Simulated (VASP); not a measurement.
# Cu2SiO4 (I-42d) in VASP: single point with PBE+U

Aim: the single point of Cu2SiO4 with PBE+U.

All numbers are computed with VASP 6.6.1; they aren't measurements. Logs are shortened: lines on timing, memory, paths and dates and some standing lists are left out, and cuts for length are marked.

**1. The cell of the first run**

The structure is tetragonal, space group I-42d (No. 122). The conventional cell has a = 6.992 Å, b = 6.992 Å, c = 6.450 Å, α = 90.00°, β = 90.00°, γ = 90.00°. Within 2.6 Å of Cu (site symmetry 2) lie 4 O at 1.97 to 1.98 Å. Within 2.1 Å of Si (site symmetry -4) lie 4 O at 1.61 Å. Within 2.1 Å of O (site symmetry 1) lie 1 Si at 1.61 Å and 2 Cu at 1.97 to 1.98 Å.

**2. Single point, PBE+U, collinear spin**

INCAR

```
SYSTEM = Cu2SiO4
PREC = Accurate ; ENCUT = 520
EDIFF = 1E-6 ; ISMEAR = -1
SIGMA = 0.1 ; LREAL = .False.
LASPH = .True. ; NELM = 150
ALGO = Normal ; ISIF = 2
LWAVE = .False. ; LCHARG = .False.
ISPIN = 2 ; MAGMOM = 1 1 1 1 0 0 0 0 0 0 0 0 0 0
LORBIT = 11 ; LMAXMIX = 4
LDAU = .True. ; LDAUTYPE = 2
LDAUL = 2 -1 -1 ; LDAUU = 1.58 0 0
LDAUJ = 0 0 0 ; LDAUPRINT = 1
GGA = PE ; NBANDS = 67
LUSENCCL = .False.
```

KPOINTS

```
regular mesh
0
Gamma
  4 4 4
  0 0 0
```

POSCAR

```
Cu2SiO4
1.0
   -3.4957565500      3.4957565500      3.2247522300
    3.4957565500     -3.4957565500      3.2247522300
    3.4957565500      3.4957565500     -3.2247522300
Cu Si O
4 2 8
Direct
    0.3750000000      0.2820000000      0.4070000000
    0.7180000000      0.1250000000      0.0930000000
    0.8750000000      0.9680000000      0.5930000000
    0.0320000000      0.6250000000      0.9070000000
    0.5000000000      0.5000000000      0.0000000000
    0.2500000000      0.7500000000      0.5000000000
    0.6266000000      0.4455000000      0.7969000000
    0.5545000000      0.3514000000      0.1811000000
    0.6486000000      0.8297000000      0.2031000000
    0.1703000000      0.3734000000      0.8189000000
    0.1234000000      0.4203000000      0.3189000000
    0.1955000000      0.8766000000      0.2969000000
    0.1014000000      0.8045000000      0.6811000000
    0.5797000000      0.8986000000      0.7031000000
```

Potentials or basis: VASP PAW PBE potentials, release 64 (Cu, Si, O).

Command:

```sh
cat potpaw_PBE.64/Cu/POTCAR potpaw_PBE.64/Si/POTCAR potpaw_PBE.64/O/POTCAR > POTCAR
mpirun -np 1 vasp_std > vasp.out
```

OUTCAR:

```text
SYSTEM = Cu2SiO4
   PREC = Accurate
   ENCUT = 520
   EDIFF = 1E-6
   ISMEAR = -1
   LREAL = .False.
   LASPH = .True.
   NELM = 150
   ISIF = 2
   ISPIN = 2
   LORBIT = 11
   GGA = PE

 ion  position               nearest neighbor table
   1  0.375  0.282  0.407-  12 1.97   8 1.97  11 1.98   7 1.98
   2  0.718  0.125  0.093-   9 1.97  11 1.97   8 1.98  14 1.98
   3  0.875  0.968  0.593-  14 1.97  10 1.97  13 1.98   9 1.98
   4  0.032  0.625  0.907-   7 1.97  13 1.97  12 1.98  10 1.98
   5  0.500  0.500  0.000-   7 1.61   8 1.61   9 1.61  10 1.61
   6  0.250  0.750  0.500-  11 1.61  12 1.61  13 1.61  14 1.61
   7  0.627  0.446  0.797-   5 1.61   4 1.97   1 1.98
   8  0.554  0.351  0.181-   5 1.61   1 1.97   2 1.98
   9  0.649  0.830  0.203-   5 1.61   2 1.97   3 1.98
  10  0.170  0.373  0.819-   5 1.61   3 1.97   4 1.98
  11  0.123  0.420  0.319-   6 1.61   2 1.97   1 1.98
  12  0.196  0.877  0.297-   6 1.61   1 1.97   4 1.98
  13  0.101  0.804  0.681-   6 1.61   4 1.97   3 1.98
  14  0.580  0.899  0.703-   6 1.61   3 1.97   2 1.98

  LATTYP: Found a body centered tetragonal cell.
 ALAT       =     6.9915131000
 C/A-ratio  =     0.9224762033

  Lattice vectors:

 A1 = (  -3.4957565500,   3.4957565500,   3.2247522300)
 A2 = (   3.4957565500,  -3.4957565500,   3.2247522300)
 A3 = (   3.4957565500,   3.4957565500,  -3.2247522300)

Analysis of symmetry for initial positions (statically):
=====================================================================
 Subroutine PRICEL returns:
 Original cell was already a primitive cell.

 Routine SETGRP: Setting up the symmetry group for a
 body centered tetragonal supercell.

 Subroutine GETGRP returns: Found  8 space group operations
 (whereof  4 operations were pure point group operations)
 out of a pool of 16 trial point group operations.

The static configuration has the point symmetry S_4 .
 The point group associated with its full space group is D_2d.

Analysis of symmetry for dynamics (positions and initial velocities):
=====================================================================
 Subroutine PRICEL returns:
 Original cell was already a primitive cell.

 Routine SETGRP: Setting up the symmetry group for a
 body centered tetragonal supercell.

 Subroutine GETGRP returns: Found  8 space group operations
 (whereof  4 operations were pure point group operations)
 out of a pool of 16 trial point group operations.

The dynamic configuration has the point symmetry S_4 .
 The point group associated with its full space group is D_2d.

Analysis of structural, dynamic, and magnetic symmetry:
=====================================================================
 Subroutine PRICEL returns:
 Original cell was already a primitive cell.

 Routine SETGRP: Setting up the symmetry group for a
 body centered tetragonal supercell.

 Subroutine GETGRP returns: Found  8 space group operations
 (whereof  4 operations were pure point group operations)
 out of a pool of 16 trial point group operations.

The overall configuration has the point symmetry S_4 .
 The point group associated with its full space group is D_2d.

 Subroutine INISYM returns: Found  8 space group operations
 (whereof  4 operations are pure point group operations),
 and found     1 'primitive' translations

----------------------------------------------------------------------------------------

                                     Primitive cell

  volume of cell :     157.6299

  direct lattice vectors                    reciprocal lattice vectors
    -3.495756550  3.495756550  3.224752230     0.000000000  0.143030555  0.155050672
     3.495756550 -3.495756550  3.224752230     0.143030555  0.000000000  0.155050672
[... 136 lines left out ...]
 NGX is ok and might be reduce to    48
   NGX = 21   NGY = 21   NGZ = 21

atom =   1  type =  1  l = 2

 onsite density matrix

spin component  1
[... 116 lines left out ...]
  o =  0.5727  v = -0.0000 -0.0000 -0.0000 -0.0000 -0.0000 -0.9019  0.4320 -0.0000  0.0000 -0.0000      0.0000  0.0000  0.0000  0.0000  0.0000  0.0000 -0.0000  0.0000  0.0000  0.0000
  o =  0.8368  v =  0.0000  0.0000  0.0000  0.0000  0.0000  0.0000 -0.0000 -0.9452  0.2531  0.2062      0.0000  0.0000  0.0000  0.0000  0.0000  0.0000  0.0000  0.0000  0.0000  0.0000
  o =  0.9468  v =  0.0000  0.0000  0.0000  0.0000  0.0000 -0.4320 -0.9019  0.0000 -0.0000  0.0000      0.0000  0.0000  0.0000  0.0000  0.0000  0.0000  0.0000  0.0000  0.0000  0.0000
  o =  0.9513  v =  0.0000  0.0000  0.0000  0.0000  0.0000  0.0000 -0.0000 -0.2370 -0.9664  0.0998      0.0000  0.0000  0.0000  0.0000  0.0000  0.0000  0.0000  0.0000  0.0000  0.0000
  o =  0.9651  v = -0.0000 -0.0000 -0.0000 -0.0000 -0.0000 -0.0000 -0.0000 -0.2246 -0.0454 -0.9734      0.0000  0.0000  0.0000  0.0000  0.0000  0.0000  0.0000  0.0000  0.0000  0.0000
  o =  0.9673  v =  0.0000  0.0000  0.5239  0.7630  0.3786  0.0000  0.0000  0.0000  0.0000  0.0000      0.0000  0.0000  0.0000  0.0000  0.0000  0.0000  0.0000  0.0000  0.0000  0.0000
  o =  0.9705  v = -0.0000 -0.0000 -0.4079  0.6149 -0.6749 -0.0000 -0.0000 -0.0000 -0.0000 -0.0000      0.0000  0.0000  0.0000 -0.0000  0.0000  0.0000  0.0000  0.0000  0.0000  0.0000
  o =  0.9736  v =  0.6124  0.7906 -0.0000  0.0000 -0.0000  0.0000  0.0000  0.0000  0.0000  0.0000      0.0000 -0.0000  0.0000  0.0000  0.0000  0.0000  0.0000  0.0000  0.0000  0.0000
  o =  0.9781  v =  0.0000  0.0000  0.7478 -0.1991 -0.6334  0.0000  0.0000  0.0000  0.0000  0.0000      0.0000  0.0000  0.0000  0.0000  0.0000  0.0000  0.0000  0.0000  0.0000  0.0000
  o =  0.9843  v = -0.7906  0.6124 -0.0000  0.0000 -0.0000  0.0000  0.0000  0.0000  0.0000  0.0000      0.0000  0.0000  0.0000  0.0000  0.0000  0.0000  0.0000  0.0000  0.0000  0.0000

 number of electron     100.0000036 magnetization       3.8958620

 Free energy of the ion-electron system (eV)
  ---------------------------------------------------
  ext. energy  EPLUGINS =         0.00000000
  ---------------------------------------------------
  free energy    TOTEN  =       -82.10497401 eV

  energy without entropy =      -81.91454889  energy(sigma->0) =      -82.00976145

 E-fermi :   3.6114     XC(G=0): -10.6429

 val. band max:        3.5937153641   @ k =  -0.2500   0.2500   0.2500
 cond. band min:       3.6607621074   @ k =  -0.2500  -0.2500   0.2500
 fundamental gap:      0.0670467432
 Fermi energy:         3.6113632169

 spin component 1

 k-point     1 :       0.0000    0.0000    0.0000
  band No.  band energies     occupation
      1     -16.3029      1.00000
      2     -15.6611      1.00000
      3     -14.6193      1.00000
      4     -14.6193      1.00000
      5     -14.5791      1.00000
      6     -14.5764      1.00000
[... 834 lines left out ...]
     61      13.4616      0.00000
     62      13.4616      0.00000
 Fermi energy:         3.6113632169

 spin component 2

 k-point     1 :       0.0000    0.0000    0.0000
  band No.  band energies     occupation
      1     -16.0703      1.00000
      2     -15.4062      1.00000
      3     -14.3421      1.00000
      4     -14.3421      1.00000
      5     -14.3064      1.00000
      6     -14.3007      1.00000
[... 834 lines left out ...]
     61      13.6862      0.00000
     62      13.6862      0.00000
 [bands above 62 left out]

------------------------ aborting loop because EDIFF is reached ----------------------------------------

  FORCE on cell =-STRESS in cart. coord.  units (eV):
  Direction    XX          YY          ZZ          XY          YZ          ZX
  --------------------------------------------------------------------------------------
  -------------------------------------------------------------------------------------
  Total        7.4730836      7.4730836      7.2023989      0.0000000     -0.0000000      0.0000000
  in kB       75.9576854     75.9576854     73.2063996      0.0000000     -0.0000000      0.0000000
  external PRESSURE =      75.0405902 kB  Pullay stress =       0.0000000 kB

 VOLUME and BASIS-vectors are now :
 -----------------------------------------------------------------------------
  energy-cutoff  :      520.00
  volume of cell :      157.63
      direct lattice vectors                 reciprocal lattice vectors
    -3.495756550  3.495756550  3.224752230     0.000000000  0.143030555  0.155050672
     3.495756550 -3.495756550  3.224752230     0.143030555  0.000000000  0.155050672
     3.495756550  3.495756550 -3.224752230     0.143030555  0.143030555  0.000000000

 POSITION                                       TOTAL-FORCE (eV/Angst)
 -----------------------------------------------------------------------------------
      1.09767      1.74788      0.80619        -0.143391     -0.000000     -0.000000
     -1.74788      2.39809      2.41856        -0.000000      0.143391      0.000000
      2.39809      1.74788      4.03094         0.143391      0.000000      0.000000
      5.24363      1.09767     -0.80619        -0.000000     -0.143391     -0.000000
      0.00000      0.00000      3.22475        -0.000000     -0.000000      0.000000
      3.49576     -0.00000      1.61238        -0.000000      0.000000     -0.000000
      2.15269      3.41885      0.88745        -1.097035     -0.203892      0.832651
     -0.07691      1.34307      2.33730        -0.203892      1.097035     -0.832651
      1.34307      0.07691      4.11220         1.097035      0.203892      0.832651
      3.57266      2.15269     -0.88745         0.203892     -1.097035     -0.832651
      2.15269      0.07691      0.72492        -1.097035      0.203892     -0.832651
      3.41885     -1.34307      2.49983        -0.203892     -1.097035      0.832651
      4.83883     -0.07691      0.72492         1.097035     -0.203892     -0.832651
      3.57266      1.34307      2.49983         0.203892      1.097035      0.832651
 -----------------------------------------------------------------------------------
    total drift:                               -0.000003     -0.000003      0.000003

  FREE ENERGIE OF THE ION-ELECTRON SYSTEM (eV)
  ---------------------------------------------------
  free  energy   TOTEN  =       -82.1049740097 eV

  energy  without entropy=      -81.9145488872  energy(sigma->0) =      -82.00976145

 total charge

# of ion       s       p       d       tot
------------------------------------------
    1        0.322   0.359   9.127   9.808
    2        0.322   0.359   9.127   9.808
    3        0.322   0.359   9.127   9.808
    4        0.322   0.359   9.127   9.808
    5        0.684   1.062   0.000   1.746
    6        0.684   1.062   0.000   1.746
    7        1.557   3.550   0.000   5.108
    8        1.557   3.550   0.000   5.108
    9        1.557   3.550   0.000   5.108
   10        1.557   3.550   0.000   5.108
   11        1.557   3.550   0.000   5.108
   12        1.557   3.550   0.000   5.108
   13        1.557   3.550   0.000   5.108
   14        1.557   3.550   0.000   5.108
--------------------------------------------------
tot         15.113  31.963  36.509  83.586

 magnetization (x)

# of ion       s       p       d       tot
------------------------------------------
    1       -0.001   0.013   0.602   0.613
    2       -0.001   0.013   0.602   0.613
    3       -0.001   0.013   0.602   0.613
    4       -0.001   0.013   0.602   0.613
    5       -0.002  -0.003   0.000  -0.005
    6       -0.002  -0.003   0.000  -0.005
    7        0.004   0.152   0.000   0.156
    8        0.004   0.152   0.000   0.156
    9        0.004   0.152   0.000   0.156
   10        0.004   0.152   0.000   0.156
   11        0.004   0.152   0.000   0.156
   12        0.004   0.152   0.000   0.156
   13        0.004   0.152   0.000   0.156
   14        0.004   0.152   0.000   0.156
--------------------------------------------------
tot          0.021   1.261   2.407   3.689
```

Run time: 4.3 min. Hardware: 1 × NVIDIA H100 80GB with 1 thread of AMD EPYC 7R13 (Zen 3), shared host; peak memory 1.5 GiB.

What came out:

| Quantity | Value |
| --- | --- |
| Free energy | -82.1050 eV |
| Pressure | 7.5 GPa |
| Largest force | 1.392 eV/Å |
| Net moment | 3.90 μB per cell |
| Site moments | Cu +0.61; Si -0.01; O +0.16 μB |
| Valence electrons inside the program's atomic spheres | Cu 9.81; Si 1.75; O 5.11 |

Forces on the atoms (eV/Å):
```
Cu  -0.143  0.000  0.000
Cu   0.000  0.143  0.000
Cu   0.143  0.000  0.000
Cu   0.000 -0.143  0.000
Si   0.000  0.000  0.000
Si   0.000  0.000  0.000
O   -1.097 -0.204  0.833
O   -0.204  1.097 -0.833
O    1.097  0.204  0.833
O    0.204 -1.097 -0.833
O   -1.097  0.204 -0.833
O   -0.204 -1.097  0.833
O    1.097 -0.204 -0.833
O    0.204  1.097  0.833
```

Eigenvalues of the final occupation matrices:
```
    site  spin  trace               eigenvalues
site 1 d     1   4.87  0.97 0.97 0.97 0.98 0.98
site 1 d     2   4.27  0.57 0.84 0.95 0.95 0.97
site 2 d     1   4.87  0.97 0.97 0.97 0.98 0.98
site 2 d     2   4.27  0.57 0.84 0.95 0.95 0.97
site 3 d     1   4.87  0.97 0.97 0.97 0.98 0.98
site 3 d     2   4.27  0.57 0.84 0.95 0.95 0.97
site 4 d     1   4.87  0.97 0.97 0.97 0.98 0.98
site 4 d     2   4.27  0.57 0.84 0.95 0.95 0.97
```

Caveat: the cell stands under pressure; forces of over 1 eV/Å act on the atoms, so gaps and moduli don't describe the material at rest.
